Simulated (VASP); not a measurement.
VASP runs on PdIn (CsCl type) share one base input (PBE GGA, plane waves, VASP's PBE PAW potentials (set 64)) and change the settings named in each case.

### POSCAR
```
PdIn
1
    3.2110240000     0.0000000000     0.0000000000
    0.0000000000     3.3210570000     0.0000000000
    0.0000000000     0.0000000000     3.2532660000
In Pd
1 1
Direct
  0.5000000000   0.5000000000   0.5000000000
  0.0213450000   0.0000000000   0.0000000000
```

### KPOINTS
```
Automatic mesh
0
Gamma
10 10 10
0 0 0
```

### INCAR
```
SYSTEM = PdIn
PREC = Accurate
ENCUT = 400
EDIFF = 1E-6
NELM = 100
ALGO = Normal
LREAL = .FALSE.
LASPH = .TRUE.
ISMEAR = 1
SIGMA = 0.1
GGA = PE
LMAXMIX = 4
LWAVE = .FALSE.
LCHARG = .FALSE.
ISIF = 2
```

POTCAR, in this order: In_d Pd (PBE.64 set). Program: vasp_std.

| change | E(σ→0) (eV/atom) | pressure (GPa) | largest force (eV/Å) | −TS (eV) |
|---|---|---|---|---|
| base run | -4.3567 | 5.25 | 0.290 | -0.0002 |
| IVDW = 12 | -4.8974 | 0.02 | 0.289 | -0.0002 |
| GGA = 91 | -4.3807 | 5.73 | 0.288 | -0.0003 |
| GGA = RE | -3.9422 | 7.78 | 0.302 | -0.0001 |
| GGA = AM | -4.7109 | ? | ? | -0.0002 |
| GGA removed, LMIXTAU = .TRUE., METAGGA = R2SCAN | -23.3144 | ? | ? | -0.0003 |
| GGA removed, LMIXTAU = .TRUE., METAGGA = SCAN | -33.5829 | -0.44 | 0.256 | -0.0004 |

Question: Some entries are withheld; supply them.

Answer: 
- GGA removed, LMIXTAU = .TRUE., METAGGA = R2SCAN, pressure (GPa): 1.58
- GGA removed, LMIXTAU = .TRUE., METAGGA = R2SCAN, largest force (eV/Å): 0.279
- GGA = AM, pressure (GPa): -1.68
- GGA = AM, largest force (eV/Å): 0.265

Energies of different potentials or functionals have different zeros. Unless said otherwise, spin-orbit coupling is left out, though it shifts the bands of the heavy elements here.

Left out are runs that ran out of time, are held back, or changed the cell or the kind of run, fixed moments of cells without a moment, rows past the twelfth, gaps on odd meshes, pressures of charged cells and columns that move by less than the noise.

The compound is PdIn in the CsCl type structure. The cell was not relaxed at this level, it is distorted from the ideal structure. The electron count is odd and the run is not spin-polarised, which forces a metal.
